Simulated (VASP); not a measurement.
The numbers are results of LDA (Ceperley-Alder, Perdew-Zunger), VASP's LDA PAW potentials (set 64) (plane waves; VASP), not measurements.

The input files of a VASP run:

### INCAR
```
ALGO=Normal
EDIFF=1E-6
EDIFFG=-0.02
ENCUT=400
IBRION=2
ISIF=3
ISMEAR=0
LASPH=.TRUE.
LCHARG=.FALSE.
LMAXMIX=4
LREAL=.FALSE.
LWAVE=.FALSE.
NELM=100
NSW=60
PREC=Accurate
SIGMA=0.05
SYSTEM=ZnSiP2
```

**KPOINTS**
```
kpoints
0
Gamma
 5 5 5
```

### POSCAR
```
ZnSiP2
1
   -2.6570727223     2.6570727223     5.1719972070
    2.6570727223    -2.6570727223     5.1719972070
    2.6570727223     2.6570727223    -5.1719972070
Zn Si P
2 2 4
Direct
  0.0000000000   0.0000000000   0.0000000000
  0.7500000000   0.2500000000   0.5000000000
  0.5000000000   0.5000000000   0.0000000000
  0.2500000000   0.7500000000   0.5000000000
  0.8750000000   0.8616438074   0.4866438074
  0.1383561926   0.6250000000   0.0133561926
  0.3750000000   0.3883561926   0.5133561926
  0.6116438074   0.1250000000   0.9866438074
```

POTCAR, in this order: Zn Si P (LDA.64 set). Program: vasp_std.

The run wrote:

OUTCAR:
```
 ion  position               nearest neighbor table
   1  0.000  0.000  0.000-   7 2.32   6 2.32   5 2.32   8 2.32
   2  0.750  0.250  0.500-   6 2.32   7 2.32   8 2.32   5 2.32
   3  0.500  0.500  0.000-   8 2.24   6 2.24   7 2.24   5 2.24
   4  0.250  0.750  0.500-   5 2.24   6 2.24   7 2.24   8 2.24
   5  0.875  0.862  0.487-   4 2.24   3 2.24   1 2.32   2 2.32
   6  0.138  0.625  0.013-   3 2.24   4 2.24   1 2.32   2 2.32
   7  0.375  0.388  0.513-   3 2.24   4 2.24   2 2.32   1 2.32
   8  0.612  0.125  0.987-   3 2.24   4 2.24   2 2.32   1 2.32
  LATTYP: Found a body centered tetragonal cell.
 ALAT       =     5.3141454446
 C/A-ratio  =     1.9465019394
 Subroutine PRICEL returns:
 Original cell was already a primitive cell.
 Subroutine GETGRP returns: Found  8 space group operations
The static configuration has the point symmetry S_4 .
 The point group associated with its full space group is D_2d.
The dynamic configuration has the point symmetry S_4 .
 Subroutine INISYM returns: Found  8 space group operations
 Subroutine IBZKPT returns following result:
 Found     18 irreducible k-points:

 Following reciprocal coordinates:
            Coordinates               Weight
  0.000000  0.000000  0.000000      1.000000
  0.200000  0.000000 -0.000000      8.000000
  0.400000  0.000000 -0.000000      8.000000
  0.200000  0.200000  0.000000      8.000000
  0.400000  0.200000  0.000000     16.000000
 -0.400000  0.200000  0.000000     16.000000
 -0.200000  0.200000  0.000000      4.000000
  0.400000  0.400000  0.000000      8.000000
 -0.400000  0.400000  0.000000      4.000000
  0.200000  0.200000  0.200000      8.000000
 -0.200000  0.200000  0.200000      4.000000
 -0.400000  0.400000  0.200000      8.000000
 -0.200000  0.400000  0.200000      8.000000
 -0.400000 -0.400000  0.200000      8.000000
 -0.200000 -0.400000  0.200000      8.000000
 -0.200000 -0.200000  0.200000      2.000000
...
```

**OSZICAR**
```
       N       E                     dE             d eps       ncg     rms          rms(c)
DAV:   1     0.282853928679E+03    0.28285E+03   -0.19927E+04  1116   0.143E+03
DAV:   2    -0.151804668789E+02   -0.29803E+03   -0.29026E+03  1207   0.325E+02
DAV:   3    -0.432306008673E+02   -0.28050E+02   -0.27884E+02  1347   0.107E+02
DAV:   4    -0.439947688377E+02   -0.76417E+00   -0.76257E+00  1305   0.183E+01
DAV:   5    -0.440151400591E+02   -0.20371E-01   -0.20363E-01  1442   0.290E+00    0.128E+01
DAV:   6    -0.425234036344E+02    0.14917E+01   -0.44160E+00  1492   0.582E+01    0.869E+00
DAV:   7    -0.424235089190E+02    0.99895E-01   -0.34153E+00  1298   0.124E+01    0.393E+00
DAV:   8    -0.423945367594E+02    0.28972E-01   -0.89706E-02  1579   0.202E+00    0.153E+00
DAV:   9    -0.423862952587E+02    0.82415E-02   -0.34928E-02  1599   0.248E+00    0.204E-01
DAV:  10    -0.423858738820E+02    0.42138E-03   -0.32772E-03  1749   0.877E-01    0.158E-01
DAV:  11    -0.423858851811E+02   -0.11299E-04   -0.59087E-04  1347   0.130E-01    0.661E-02
DAV:  12    -0.423858866765E+02   -0.14954E-05   -0.30093E-05  1541   0.456E-02    0.309E-02
DAV:  13    -0.423858891174E+02   -0.24409E-05   -0.54901E-05  1804   0.850E-02    0.137E-02
DAV:  14    -0.423858856561E+02    0.34613E-05   -0.18191E-05  1670   0.577E-02    0.837E-03
DAV:  15    -0.423858855817E+02    0.74402E-07   -0.13469E-06   887   0.697E-03
   1 F= -.42385886E+02 E0= -.42385886E+02  d E =-.423859E+02
       N       E                     dE             d eps       ncg     rms          rms(c)
DAV:   1    -0.423871417584E+02   -0.12561E-02   -0.22539E-02  1453   0.167E+00    0.232E-01
DAV:   2    -0.423864678285E+02    0.67393E-03   -0.39051E-03  1483   0.128E+00    0.111E-01
DAV:   3    -0.423863019019E+02    0.16593E-03   -0.22569E-04  1398   0.202E-01    0.557E-02
DAV:   4    -0.423862471205E+02    0.54781E-04   -0.90918E-05  1635   0.956E-02    0.110E-02
DAV:   5    -0.423862471484E+02   -0.27831E-07   -0.24048E-05  1397   0.717E-02    0.732E-03
DAV:   6    -0.423862472599E+02   -0.11155E-06   -0.40420E-06  1237   0.128E-02
   2 F= -.42386247E+02 E0= -.42386247E+02  d E =-.361678E-03
```

File OUTCAR:
```
------------------------ aborting loop because EDIFF is reached ----------------------------------------
  FORCE on cell =-STRESS in cart. coord.  units (eV):
  Direction    XX          YY          ZZ          XY          YZ          ZX
  --------------------------------------------------------------------------------------
  Total       -0.0909478     -0.0909478      0.0985286      0.0000000     -0.0000000      0.0000000
  in kB       -0.9964856     -0.9964856      1.0795460      0.0000000     -0.0000000      0.0000000
  external PRESSURE =      -0.3044750 kB  Pullay stress =       0.0000000 kB
  volume of cell :      146.23
      direct lattice vectors                 reciprocal lattice vectors
    -2.656337702  2.656337702  5.180900653     0.000000000  0.188229079  0.096508317
     2.656337702 -2.656337702  5.180900653     0.188229079  0.000000000  0.096508317
     2.656337702  2.656337702 -5.180900653     0.188229079  0.188229079  0.000000000
 POSITION                                       TOTAL-FORCE (eV/Angst)
 -----------------------------------------------------------------------------------
      2.65634      2.65634      5.18090         0.000000     -0.000000     -0.000000
      0.00000      2.65634      2.59045         0.000000     -0.000000      0.000000
      2.65634      2.65634      0.00000         0.000000     -0.000000      0.000000
      2.65634      0.00000      2.59045         0.000000     -0.000000      0.000000
      1.25705      1.32817      6.47613        -0.000549     -0.000000     -0.000000
      1.32817     -1.25705      3.88568        -0.000000      0.000549     -0.000000
      1.39929      1.32817      1.29523         0.000549     -0.000000     -0.000000
      1.32817      3.91339     -1.29523         0.000000     -0.000549     -0.000000
 -----------------------------------------------------------------------------------
    total drift:                                0.000007      0.000007      0.000009
  FREE ENERGIE OF THE ION-ELECTRON SYSTEM (eV)
  ---------------------------------------------------
  free  energy   TOTEN  =       -42.3862472599 eV

  energy  without entropy=      -42.3862472599  energy(sigma->0) =      -42.38624726

 reached required accuracy - stopping structural energy minimisation
```
(Selected blocks of OUTCAR.)

**CONTCAR**
```
ZnSiP2
   1.00000000000000
    -2.6563377024231758    2.6563377024231758    5.1809006525392727
     2.6563377024231758   -2.6563377024231758    5.1809006525392727
     2.6563377024231758    2.6563377024231758   -5.1809006525392727
  Zn              Si              P
     2     2     4
Direct
     1.0000000000000000    1.0000000000000000    1.0000000000000000
     0.7500000000000000    0.2500000000000000    0.5000000000000000
     0.5000000000000000    0.5000000000000000    1.0000000000000000
     0.2500000000000000    0.7500000000000000    0.5000000000000000
     0.8750000000000000    0.8616137813437691    0.4866137813437691
     0.1383862186562309    0.6250000000000000    0.0133862186562309
     0.3750000000000000    0.3883862186562309    0.5133862186562309
     0.6116137813437691    0.1250000000000000    0.9866137813437691
```

OUTCAR:
```
 val. band max:        4.8983319987   @ k =   0.0000   0.0000   0.0000

 cond. band min:       5.9964719491   @ k =   0.0000   0.0000   0.0000


 Fermi energy:         5.1073015765

 k-point     1 :       0.0000    0.0000    0.0000
  band No.  band energies     occupation
      1      -8.3699      2.00000
      2      -5.3250      2.00000
      3      -5.3243      2.00000
      4      -5.3243      2.00000
      5      -3.8000      2.00000
      6      -2.2377      2.00000
      7      -2.1791      2.00000
      8      -2.1791      2.00000
      9      -2.1615      2.00000
     10      -2.0397      2.00000
     11      -1.9966      2.00000
     12      -1.9833      2.00000
     13      -1.8704      2.00000
     14      -1.8368      2.00000
     15      -1.8368      2.00000
     16      -1.5853      2.00000
     17      -0.1621      2.00000
     18       0.4087      2.00000
     19       0.4087      2.00000
     20       0.7095      2.00000
     21       1.1692      2.00000
     22       2.3665      2.00000
     23       2.3665      2.00000
     24       4.7711      2.00000
     25       4.7711      2.00000
     26       4.8983      2.00000
     27       5.9965      0.00000
     28       6.6132      0.00000
     29       7.6259      0.00000
     30       8.1479      0.00000
     31       8.1479      0.00000

 k-point     2 :       0.2000    0.0000   -0.0000
  band No.  band energies     occupation
      1      -8.1804      2.00000
      2      -5.7502      2.00000
      3      -5.4683      2.00000
      4      -5.4014      2.00000
      5      -3.4466      2.00000
      6      -2.3431      2.00000
      7      -2.2443      2.00000
      8      -2.1679      2.00000
      9      -2.1228      2.00000
     10      -2.1145      2.00000
     11      -2.0326      2.00000
     12      -1.9676      2.00000
     13      -1.9470      2.00000
     14      -1.8720      2.00000
     15      -1.7430      2.00000
     16      -1.3138      2.00000
     17      -0.1413      2.00000
...
```

The compound is ZnSiP2 in the chalcopyrite structure. This run relaxes it. Symmetry was kept, so distortions that lower it aren't found. The start is the result of an earlier pass.
